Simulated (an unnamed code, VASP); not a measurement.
# TiTeSe in two plane-wave programs

One calculation is typed for both programs; each brings its own data sets. How far apart do they land? The cell is taken from a series of runs on this material, whose earlier steps may have relaxed, scaled, displaced or heated it; both programs get it as it stands.

Calculated with the unnamed code; plane waves, with VASP 6.6.1 beside it; PBEsol.

## Step 1: Starting point

The cell holds 3 atoms: 1 Ti, 1 Se and 1 Te. Cell: a = 3.677 Å, b = 3.677 Å, c = 30.000 Å, α = 90.0°, β = 90.0°, γ = 120.0°. Vacuum lies along c.

Coordinates:

```xyz
3
Lattice="3.6771 0.0000 0.0000 -1.8386 3.1845 0.0000 0.0000 0.0000 30.0000" Properties=species:S:1:pos:R:3
Ti    0.0000    0.0000   10.1162
Se    0.0000    2.1230   11.4800
Te    1.8386    1.0615    8.3038
```

## Step 2: VASP: zone-centre phonons, PBEsol

Second derivatives magnify differences that forces hide, and they need a tight electronic threshold.

Lines of VASP's logs that name or quote its potential files are left out.

Contents of INCAR:

```
SYSTEM = TiTeSe
PREC = Accurate
ENCUT = 500
EDIFF = 1E-08
NELM = 120
ISMEAR = 1
SIGMA = 0.2
LREAL = .FALSE.
ALGO = Normal
GGA = PS
NBANDS = 18
LASPH = .TRUE.
LORBIT = 11
LWAVE = .FALSE.
LCHARG = .FALSE.
ISIF = 2
IBRION = 8
GGA_COMPAT = .FALSE.
NELMDL = -8
KPAR = 2
```

Contents of POSCAR:

```
TiTeSe
1.0
    3.6771289556      0.0000000000      0.0000000000
   -1.8385644778      3.1844870885      0.0000000000
    0.0000000000      0.0000000000     30.0000000000
Ti Se Te
1 1 1
Direct
    0.0000000000      0.0000000000      0.3372053126
    0.3333333333      0.6666666667      0.3826677307
    0.6666666667      0.3333333333      0.2767936233
```

Contents of KPOINTS:

```
Automatic mesh
0
Gamma
15 15 1
0 0 0
```

PAW data sets: Ti_sv, Se and Te (PBE family, release 64).

Launch:

```bash
mpirun -np 2 vasp_std
```

Numbers of over 12 decimals in the logs are rounded to 6 here.

The log of the run:

```text
[banner, memory and clock lines left out]
running    2 mpi-ranks, on    1 nodes
 distrk:  each k-point on    1 cores,    2 groups
 distr:  one band on    1 cores,    1 groups

 POSCAR found type information on POSCAR TiSeTe
 POSCAR found :  3 types and       3 ions
|                                                                             |
|               ----> ADVICE to this user running VASP <----                  |
|                                                                             |
|     You enforced a specific xc type in the INCAR file but a different       |
|     [... a line on the potential file left out ...]
|     I HOPE YOU KNOW WHAT YOU ARE DOING!                                     |
|                                                                             |

 LDA part: xc-table for (Slater+PW92), standard interpolation
 POSCAR, INCAR and KPOINTS ok, starting setup
 FFT: planning ... GRIDC
 FFT: planning ... GRID_SOFT
 FFT: planning ... GRID
 WAVECAR not read
 entering main loop
       N       E                     dE             d eps       ncg     rms          rms(c)
DAV:   1     0.154781235310E+03    0.15478E+03   -0.99900E+03  1196   0.940E+02
DAV:   2     0.762335893650E+00   -0.15402E+03   -0.15106E+03  1292   0.227E+02
DAV:   3    -0.201369221287E+02   -0.20899E+02   -0.20796E+02  1738   0.767E+01
DAV:   4    -0.211198712299E+02   -0.98295E+00   -0.97953E+00  1340   0.167E+01
DAV:   5    -0.212004460773E+02   -0.80575E-01   -0.80549E-01  1552   0.385E+00
DAV:   6    -0.212012049060E+02   -0.75883E-03   -0.75879E-03  1360   0.466E-01
DAV:   7    -0.212012279809E+02   -0.23075E-04   -0.23075E-04  1536   0.736E-02
DAV:   8    -0.212012281809E+02   -0.19997E-06   -0.19980E-06  1376   0.760E-03    0.125E+01
DAV:   9    -0.203423035776E+02    0.85892E+00   -0.37784E+01  1264   0.424E+01    0.133E+01
DAV:  10    -0.189383714954E+02    0.14039E+01   -0.35214E+01  1348   0.370E+01    0.610E+00
DAV:  11    -0.184349239377E+02    0.50345E+00   -0.18159E+00  1110   0.990E+00    0.215E+00
DAV:  12    -0.184191193083E+02    0.15805E-01   -0.79257E-01  1436   0.571E+00    0.173E+00
DAV:  13    -0.183924838741E+02    0.26635E-01   -0.29603E-01  1236   0.407E+00    0.620E-01
DAV:  14    -0.183906399627E+02    0.18439E-02   -0.40241E-02  1092   0.159E+00    0.343E-01
[...]
DAV:  26    -0.183899514170E+02   -0.66798E-05   -0.20590E-07  1126   0.204E-03    0.676E-04
DAV:  27    -0.183899544236E+02   -0.30066E-05   -0.67233E-08  1100   0.933E-04    0.567E-04
DAV:  28    -0.183899554634E+02   -0.10398E-05   -0.92206E-09  1006   0.353E-04    0.543E-04
DAV:  29    -0.183899564930E+02   -0.10296E-05   -0.37577E-08  1056   0.112E-03    0.117E-04
DAV:  30    -0.183899567310E+02   -0.23800E-06   -0.23828E-09   938   0.250E-04    0.159E-04
DAV:  31    -0.183899567985E+02   -0.67568E-07    0.29020E-10   798   0.976E-05    0.756E-05
DAV:  32    -0.183899568223E+02   -0.23740E-07    0.55806E-10   706   0.649E-05    0.331E-05
DAV:  33    -0.183899568303E+02   -0.80604E-08    0.59327E-10   602   0.577E-05
   1 F= -.18389957E+02 E0= -.18390420E+02  d E =0.138842E-02
 Linear response reoptimize wavefunctions to high precision
DAV:   1    -0.183899568332E+02   -0.28863E-08    0.66737E-10   822   0.250E-05
DAV:   2    -0.183899568331E+02    0.81855E-10    0.66686E-10   612   0.802E-06
 Linear response DOF=           6
 Linear response progress:
  Degree of freedom:   1/  6
       N       E                     dE             d eps       ncg     rms          rms(c)
RMM:   1    -0.723662722609E+00   -0.72366E+00    0.13131E+01  4069   0.136E+02
RMM:   2    -0.685653731871E+00    0.38009E-01   -0.44593E-01  7134   0.527E+00    0.216E-01
RMM:   3    -0.682740490330E+00    0.29132E-02   -0.25023E-02  8106   0.114E+00    0.109E-01
RMM:   4    -0.682903499888E+00   -0.16301E-03   -0.15403E-02  9870   0.520E-01    0.344E-02
[...]
RMM:  12    -0.684823543729E+00   -0.51023E-05   -0.17787E-07 10734   0.136E-03    0.742E-05
RMM:  13    -0.684821308811E+00    0.22349E-05   -0.11061E-07 10938   0.783E-04    0.404E-05
RMM:  14    -0.684821820780E+00   -0.51197E-06   -0.51156E-08 11077   0.469E-04    0.310E-05
RMM:  15    -0.684821965684E+00   -0.14490E-06   -0.23776E-08 11176   0.304E-04    0.352E-05
RMM:  16    -0.684822051284E+00   -0.85600E-07   -0.36310E-08 11118   0.207E-04    0.352E-05
 first order change of Fermi-energy  -0.84436E-03
 force on displaced ion       1 direction 1 :  -4.142   0.000   0.000
 Linear response progress:
  Degree of freedom:   2/  6
       N       E                     dE             d eps       ncg     rms          rms(c)
RMM:   1    -0.791981904046E+00   -0.79198E+00    0.20360E+01   972   0.141E+02
RMM:   2    -0.747085949027E+00    0.44896E-01   -0.37393E-01  1627   0.482E+00    0.241E-01
RMM:   3    -0.744963954812E+00    0.21220E-02   -0.29314E-02  1808   0.113E+00    0.155E-01
RMM:   4    -0.746029372354E+00   -0.10654E-02   -0.17908E-02  1962   0.593E-01    0.131E-01
RMM:   5    -0.746002636823E+00    0.26736E-04   -0.14605E-03  1977   0.272E-01    0.412E-02
RMM:   6    -0.746588029606E+00   -0.58539E-03   -0.52000E-04  2303   0.120E-01    0.165E-02
RMM:   7    -0.746933908258E+00   -0.34588E-03   -0.91586E-05  2305   0.460E-02    0.400E-03
RMM:   8    -0.747004989119E+00   -0.71081E-04   -0.20473E-05  2452   0.203E-02    0.222E-03
[...]
RMM:   6    -0.789752323310E-01   -0.49693E-05   -0.18699E-05 10258   0.160E-02    0.285E-03
RMM:   7    -0.789805511888E-01   -0.53189E-05   -0.37336E-06  9853   0.836E-03    0.265E-03
RMM:   8    -0.789852978758E-01   -0.47467E-05   -0.27157E-06  9682   0.484E-03    0.987E-04
RMM:   9    -0.789866648768E-01   -0.13670E-05    0.54432E-07 10789   0.253E-03    0.322E-04
RMM:  10    -0.789872176264E-01   -0.55275E-06    0.27424E-07 10845   0.121E-03    0.149E-04
RMM:  11    -0.789874678608E-01   -0.25023E-06    0.47106E-08 10897   0.642E-04    0.412E-05
RMM:  12    -0.789873880835E-01    0.79777E-07    0.63441E-08 10878   0.349E-04    0.173E-05
RMM:  13    -0.789873692735E-01    0.18810E-07   -0.74459E-08 10915   0.195E-04    0.100E-05
RMM:  14    -0.789873677018E-01    0.15717E-08   -0.50853E-08 10972   0.111E-04    0.980E-06
 first order change of Fermi-energy   0.33336E-03
 force on displaced ion       2 direction 1 :  -4.442   0.000   0.002
 Linear response progress:
  Degree of freedom:   4/  6
       N       E                     dE             d eps       ncg     rms          rms(c)
RMM:   1    -0.122969799493E+00   -0.12297E+00    0.25880E-02  2351   0.152E+00
RMM:   2    -0.118424319575E+00    0.45455E-02   -0.44191E-03  1992   0.343E-01    0.139E-01
RMM:   3    -0.118707836048E+00   -0.28352E-03   -0.14311E-03  1823   0.280E-01    0.164E-01
RMM:   4    -0.118409068405E+00    0.29877E-03   -0.47724E-04  1847   0.188E-01    0.578E-02
RMM:   5    -0.118540028255E+00   -0.13096E-03   -0.22858E-04  2207   0.750E-02    0.166E-02
RMM:   6    -0.118550758050E+00   -0.10730E-04   -0.52195E-05  2366   0.353E-02    0.128E-02
RMM:   7    -0.118528149162E+00    0.22609E-04   -0.10727E-05  2107   0.193E-02    0.282E-03
RMM:   8    -0.118527681939E+00    0.46722E-06   -0.28200E-06  2409   0.822E-03    0.145E-03
RMM:   9    -0.118527698704E+00   -0.16765E-07    0.13634E-07  2416   0.365E-03    0.111E-03
RMM:  10    -0.118527605088E+00    0.93616E-07    0.66404E-07  2210   0.266E-03    0.655E-04
RMM:  11    -0.118527719776E+00   -0.11469E-06    0.17612E-06  2429   0.134E-03    0.115E-04
RMM:  12    -0.118527254150E+00    0.46563E-06    0.62441E-07  2258   0.684E-04    0.899E-05
RMM:  13    -0.118527047462E+00    0.20669E-06    0.28170E-08  2415   0.397E-04    0.919E-05
RMM:  14    -0.118527001045E+00    0.46417E-07    0.22201E-07  2389   0.223E-04    0.333E-05
RMM:  15    -0.118526927127E+00    0.73918E-07    0.16861E-07  2327   0.144E-04    0.217E-05
RMM:  16    -0.118526971326E+00   -0.44199E-07    0.10465E-07  2394   0.855E-05    0.206E-05
RMM:  17    -0.118526973789E+00   -0.24634E-08    0.10877E-07  2472   0.473E-05    0.104E-05
RMM:  18    -0.118526983469E+00   -0.96800E-08    0.56441E-08  2505   0.266E-05    0.563E-06
 first order change of Fermi-energy  -0.93389E+00
 force on displaced ion       2 direction 3 :   0.000  -0.000  -7.146
 Linear response progress:
  Degree of freedom:   5/  6
       N       E                     dE             d eps       ncg     rms          rms(c)
RMM:   1    -0.416870319145E-01   -0.41687E-01    0.51409E-04  9748   0.942E-01
RMM:   2    -0.399050302053E-01    0.17820E-02   -0.38645E-03  8355   0.305E-01    0.694E-02
RMM:   3    -0.400679841178E-01   -0.16295E-03   -0.74012E-04  9398   0.111E-01    0.407E-02
RMM:   4    -0.401243593261E-01   -0.56375E-04   -0.13022E-04 10088   0.432E-02    0.289E-02
RMM:   5    -0.402228634286E-01   -0.98504E-04   -0.32047E-05  8908   0.289E-02    0.330E-03
RMM:   6    -0.402182819960E-01    0.45814E-05   -0.10566E-05  9785   0.128E-02    0.247E-03
RMM:   7    -0.402164085898E-01    0.18734E-05   -0.22688E-06  9643   0.680E-03    0.186E-03
RMM:   8    -0.402146799821E-01    0.17286E-05    0.16481E-07  9707   0.357E-03    0.484E-04
RMM:   9    -0.402144122382E-01    0.26774E-06   -0.17259E-06 10813   0.172E-03    0.182E-04
RMM:  10    -0.402143877067E-01    0.24531E-07    0.11646E-06 10936   0.763E-04    0.909E-05
RMM:  11    -0.402144560458E-01   -0.68339E-07   -0.19836E-07 10880   0.404E-04    0.319E-05
RMM:  12    -0.402144524231E-01    0.36228E-08    0.48298E-07 10888   0.218E-04    0.119E-05
RMM:  13    -0.402144735281E-01   -0.21105E-07   -0.81600E-08 10960   0.121E-04    0.562E-06
RMM:  14    -0.402144737098E-01   -0.18173E-09    0.14148E-07 10940   0.661E-05    0.166E-06
RMM:  15    -0.402144747211E-01   -0.10113E-08   -0.36268E-08 10950   0.369E-05    0.187E-06
 first order change of Fermi-energy   0.38223E-03
 force on displaced ion       3 direction 1 :  -2.487   0.000  -0.001
 Linear response progress:
  Degree of freedom:   6/  6
       N       E                     dE             d eps       ncg     rms          rms(c)
RMM:   1    -0.844517879633E-01   -0.84452E-01    0.24547E-02  2276   0.115E+00
RMM:   2    -0.822680046739E-01    0.21838E-02   -0.48873E-03  2039   0.337E-01    0.105E-01
RMM:   3    -0.823908870323E-01   -0.12288E-03   -0.80343E-04  1949   0.169E-01    0.885E-02
RMM:   4    -0.823962745966E-01   -0.53876E-05   -0.32279E-04  2021   0.128E-01    0.575E-02
RMM:   5    -0.823950434608E-01    0.12311E-05   -0.99451E-05  2058   0.635E-02    0.426E-02
RMM:   6    -0.824422806611E-01   -0.47237E-04   -0.44614E-05  2023   0.487E-02    0.116E-02
RMM:   7    -0.824399200412E-01    0.23606E-05   -0.18206E-05  2288   0.239E-02    0.585E-03
RMM:   8    -0.824404577841E-01   -0.53774E-06   -0.79508E-06  2426   0.118E-02    0.298E-03
RMM:   9    -0.824409324171E-01   -0.47463E-06   -0.89508E-06  2420   0.490E-03    0.252E-03
RMM:  10    -0.824404614364E-01    0.47098E-06   -0.14849E-06  2435   0.266E-03    0.395E-03
RMM:  11    -0.824422057858E-01   -0.17443E-05   -0.22620E-06  2129   0.289E-03    0.918E-04
RMM:  12    -0.824432601058E-01   -0.10543E-05   -0.16406E-06  2174   0.147E-03    0.396E-04
RMM:  13    -0.824440791957E-01   -0.81909E-06   -0.28154E-07  2299   0.704E-04    0.609E-04
RMM:  14    -0.824444094001E-01   -0.33020E-06   -0.49900E-07  2324   0.401E-04    0.220E-04
RMM:  15    -0.824446384990E-01   -0.22910E-06   -0.10087E-07  2164   0.297E-04    0.553E-05
RMM:  16    -0.824448417991E-01   -0.20330E-06   -0.41573E-07  2320   0.177E-04    0.190E-05
RMM:  17    -0.824449297995E-01   -0.88000E-07   -0.19978E-07  2287   0.951E-05    0.193E-05
RMM:  18    -0.824449509763E-01   -0.21177E-07   -0.17474E-07  2371   0.530E-05    0.102E-05
RMM:  19    -0.824449476045E-01    0.33719E-08   -0.58697E-08  2298   0.353E-05    0.109E-05
 first order change of Fermi-energy  -0.66025E+00
 force on displaced ion       3 direction 3 :   0.000   0.000  -7.901
 Linear response finished
```

From OUTCAR (step 2):

```text
ion  position               nearest neighbor table
   1  0.000  0.000  0.337-   2 2.52   2 2.52   2 2.52   3 2.79   3 2.79   3 2.79
   2  0.333  0.667  0.383-   1 2.52   1 2.52   1 2.52
   3  0.667  0.333  0.277-   1 2.79   1 2.79   1 2.79

  LATTYP: Found a hexagonal cell.
 ALAT       =     3.6771289556
 C/A-ratio  =     8.1585390021

 Subroutine GETGRP returns: Found  6 space group operations
 (whereof  6 operations were pure point group operations)

The static configuration has the point symmetry C_3v.

 Found     27 irreducible k-points:

   k-points           NKPTS =     27   k-points in BZ     NKDIM =     27   number of bands    NBANDS=     18

   dimension x,y,z NGX =    28 NGY =   28 NGZ =  224
   dimension x,y,z NGXF=    56 NGYF=   56 NGZF=  448

   ENCUT  =  500.0 eV  36.75 Ry    6.06 a.u.   6.70  6.70 54.70*2*pi/ulx,y,z

   NELECT =      24.0000    total number of electrons

 k-points in reciprocal lattice and weights: Automatic mesh
   0.00000000  0.00000000  0.00000000       0.004
   0.06666667 -0.00000000  0.00000000       0.027
   0.13333333  0.00000000  0.00000000       0.027
   0.20000000  0.00000000  0.00000000       0.027
   0.26666667  0.00000000  0.00000000       0.027
   0.33333333 -0.00000000  0.00000000       0.027
   0.40000000  0.00000000  0.00000000       0.027
   0.46666667  0.00000000  0.00000000       0.027
   0.06666667  0.06666667  0.00000000       0.027
[...]
0.33333333  0.26666667  0.00000000       0.053
   0.33333333  0.33333333  0.00000000       0.009

 average (electrostatic) potential at core
       1 -84.2155       2 -60.7598       3 -96.5768

  Total       -1.2624678     -1.2624678      0.0595405      0.0000000      0.0000000      0.0000000
  in kB       -5.7578623     -5.7578623      0.2715525      0.0000000      0.0000000      0.0000000
  external PRESSURE =      -3.7480574 kB  Pullay stress =       0.0000000 kB

  energy-cutoff  :      500.00
  volume of cell :      351.29
      direct lattice vectors                 reciprocal lattice vectors
     3.677128956  0.000000000  0.000000000     0.271951300  0.157011156  0.000000000
    -1.838564478  3.184487089  0.000000000     0.000000000  0.314022313  0.000000000
     0.000000000  0.000000000 30.000000000     0.000000000  0.000000000  0.033333333

 POSITION                                       TOTAL-FORCE (eV/Angst)
 -----------------------------------------------------------------------------------
      0.00000      0.00000     10.11616        -0.000000      0.000000      0.000874
     -0.00000      2.12299     11.48003         0.000000     -0.000000      0.022070
      1.83856      1.06150      8.30381        -0.000000      0.000000     -0.022944
 -----------------------------------------------------------------------------------
    total drift:                                0.000000     -0.000000     -0.000151

 Eigenvectors and eigenvalues of the dynamical matrix
 ----------------------------------------------------

   1 f  =    8.903253 THz    55.940790 2PiTHz  296.980559 cm-1    36.820880 meV
             X         Y         Z           dx          dy          dz
      0.000000  0.000000 10.116159    -0.000000    0.000000    0.895725
     -0.000000  2.122991 11.480032    -0.000000    0.000000   -0.351305
      1.838564  1.061496  8.303809     0.000000   -0.000000   -0.272509

   2 f  =    5.487058 THz    34.476201 2PiTHz  183.028549 cm-1    22.692638 meV
             X         Y         Z           dx          dy          dz
      0.000000  0.000000 10.116159     0.806715   -0.000011   -0.000000
     -0.000000  2.122991 11.480032    -0.590268    0.000008   -0.000000
      1.838564  1.061496  8.303809    -0.028169    0.000000    0.000000

   3 f  =    5.487058 THz    34.476201 2PiTHz  183.028549 cm-1    22.692638 meV
             X         Y         Z           dx          dy          dz
      0.000000  0.000000 10.116159    -0.000011   -0.806715   -0.000000
     -0.000000  2.122991 11.480032     0.000008    0.590268   -0.000000
      1.838564  1.061496  8.303809     0.000000    0.028169    0.000000

   4 f  =    4.667869 THz    29.329088 2PiTHz  155.703359 cm-1    19.304747 meV
             X         Y         Z           dx          dy          dz
      0.000000  0.000000 10.116159    -0.000000    0.000000   -0.096918
     -0.000000  2.122991 11.480032    -0.000000    0.000000   -0.752460
      1.838564  1.061496  8.303809     0.000000   -0.000000    0.651468

   5 f  =    3.090221 THz    19.416428 2PiTHz  103.078661 cm-1    12.780119 meV
             X         Y         Z           dx          dy          dz
      0.000000  0.000000 10.116159     0.402866   -0.000006   -0.000000
     -0.000000  2.122991 11.480032     0.584217   -0.000008    0.000000
      1.838564  1.061496  8.303809    -0.704550    0.000010   -0.000000

   6 f  =    3.090221 THz    19.416428 2PiTHz  103.078661 cm-1    12.780119 meV
             X         Y         Z           dx          dy          dz
      0.000000  0.000000 10.116159     0.000006    0.402866    0.000000
     -0.000000  2.122991 11.480032     0.000008    0.584217    0.000000
      1.838564  1.061496  8.303809    -0.000010   -0.704550    0.000000

   7 f/i=    0.001239 THz     0.007788 2PiTHz    0.041344 cm-1     0.005126 meV
             X         Y         Z           dx          dy          dz
      0.000000  0.000000 10.116159    -0.000000    0.000000    0.433916
     -0.000000  2.122991 11.480032    -0.000000    0.000000    0.557125
      1.838564  1.061496  8.303809    -0.000000    0.000000    0.708045

   8 f/i=    0.007576 THz     0.047603 2PiTHz    0.252718 cm-1     0.031333 meV
             X         Y         Z           dx          dy          dz
      0.000000  0.000000 10.116159    -0.362856    0.235043   -0.000000
     -0.000000  2.122991 11.480032    -0.467510    0.302834   -0.000000
      1.838564  1.061496  8.303809    -0.595145    0.385511   -0.000000

   9 f/i=    0.007576 THz     0.047603 2PiTHz    0.252718 cm-1     0.031333 meV
             X         Y         Z           dx          dy          dz
      0.000000  0.000000 10.116159    -0.235043   -0.362856    0.000000
     -0.000000  2.122991 11.480032    -0.302834   -0.467510    0.000000
      1.838564  1.061496  8.303809    -0.385511   -0.595145    0.000000

 ELASTIC MODULI CONTR FROM IONIC RELAXATION (kBar)
 Direction    XX          YY          ZZ          XY          YZ          ZX
 --------------------------------------------------------------------------------
 XX         -80.7707    -53.1727   -111.4071      0.0000     36.5880     -0.0000
 YY         -53.1727    -80.7707   -111.4071     -0.0000    -36.5880      0.0000
 ZZ        -111.4071   -111.4071   -206.3287     -0.0000      0.0000      0.0000
 XY           0.0000     -0.0000     -0.0000    -13.7990      0.0000     33.1172
 YZ          36.5880    -36.5880      0.0000      0.0000   -111.9915      0.0000
 ZX          -0.0000      0.0000      0.0000     33.1172      0.0000    -85.5130
 --------------------------------------------------------------------------------
```

This run has no spin polarisation, so a moment on Ti, if there is one, isn't seen. Energies printed during the response cycles are not total energies of the cell.

[end of part 1 of 2]

[Lines on the potential files, build, host, timing and source positions are cut from VASP's logs without a mark.]

[Logs are printed without paths, hosts, clocks, repeated set-up lines and the standing remarks that a program may print on its own settings, such as how far it seeks lower states.]

[Hosts, paths, dates, database ids (printed as entryN), source tags and the programs' standing remarks are cut or masked in the printed files.]

[VASP runs that did not converge can be left out without a line of their own.]
